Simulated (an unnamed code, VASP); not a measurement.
## Ta2CF2 in VASP and in the unnamed code

Contents of INCAR:

```
SYSTEM = Ta2CF2
PREC = Accurate ; ENCUT = 520
EDIFF = 1E-7 ; ISMEAR = 0
SIGMA = 0.1 ; LREAL = .FALSE.
LASPH = .TRUE. ; NELM = 100
ALGO = Fast ; ISIF = 2
LWAVE = .FALSE. ; LCHARG = .FALSE.
LDIPOL = .TRUE. ; IDIPOL = 3
DIPOL = 0.5 0.5 0.500 ; GGA = PE
IVDW = 12 ; NBANDS = 28
```

Contents of KPOINTS:

```
Automatic mesh
0
G
  15 15 1
  0 0 0
```

Contents of POSCAR:

```
Ta2CF2
1.0
    3.0180000000      0.0000000000      0.0000000000
   -1.5090000000      2.6136646686      0.0000000000
    0.0000000000      0.0000000000     34.0000000000
Ta C F
2 1 2
Direct
    0.3333333333      0.6666666667      0.5390442115
    0.6666666667      0.3333333333      0.4609557885
    0.0000000000      0.0000000000      0.5000000000
    0.0000000000      0.0000000000      0.5807794118
    0.0000000000      0.0000000000      0.4192205882
```

Input for the unnamed code:

```yaml
crystal:
  lattice:
    - [3.018, 0.0, 0.0]
    - [-1.509, 2.6136646686, 0.0]
    - [0.0, 0.0, 34.0]
  atoms:
    - { symbol: Ta, position: [0.3333333333, 0.6666666667, 0.5390442115] }
    - { symbol: Ta, position: [0.6666666667, 0.3333333333, 0.4609557885] }
    - { symbol: C, position: [0.0, 0.0, 0.5] }
    - { symbol: F, position: [0.0, 0.0, 0.5807794118] }
    - { symbol: F, position: [0.0, 0.0, 0.4192205882] }
  periodic: [true, true, false]
basis:
  ecutwfc: 420
kpoints:
  mp_grid: { grid: [15, 15, 1] }
hamiltonian:
  xc: pbe
  dispersion: d3bj
scf:
  occupations: { method: gaussian, width: 0.1 }
output:
  forces: true
  stress: true
  eigenvalues: true
```

Alike in both runs: task single point; functional PBE; dispersion D3(BJ); k mesh 15 × 15 × 1; occupations gaussian, width 0.1 eV; no spin polarisation.

```csv
,VASP,unnamed code
version,VASP 6.6.1,unnamed code
potentials or method,"VASP PAW PBE potentials, release 64 (Ta_pv, C, F)","scalar-relativistic, plane waves, PAW"
plane-wave cutoff (eV),520,420
valence electrons in the cell,40,44
```

The unnamed code gave:

```
gap on the k mesh at the Fermi level (eV)  : none
rms of the force components (eV/Å)         : 0.091
work function, face that differs most (eV) : 3.66
```

Estimate VASP's values.

gap on the k mesh at the Fermi level (eV): none; rms of the force components (eV/Å): 0.105; work function, face that differs most (eV): 3.64.

Atom by atom the forces differ by 0.014 eV/Å (rms over components). A gap of «none» marks a metal or a gap that the smearing closes. The functional is the same, so the differences come from potentials, cutoffs and numerics. The two sets of potentials don't hold the same shells in valence.

The runs have no spin-orbit coupling, so splittings on Ta are missing.

Cost of the runs:

- unnamed code: 6 s of wall time on 1 thread of an Intel Xeon 6975P-C (Granite Rapids), started by `dft run input.yaml --threads 1 --pin off --max-ram 3072MiB --backend cpu --events-out ev --progress --plain --runs-dir out`.

Each run was timed once on a shared host, so it is rough. A run may also have computed things that aren't shown. The unnamed code was a development build. These times show the scale of the cost.
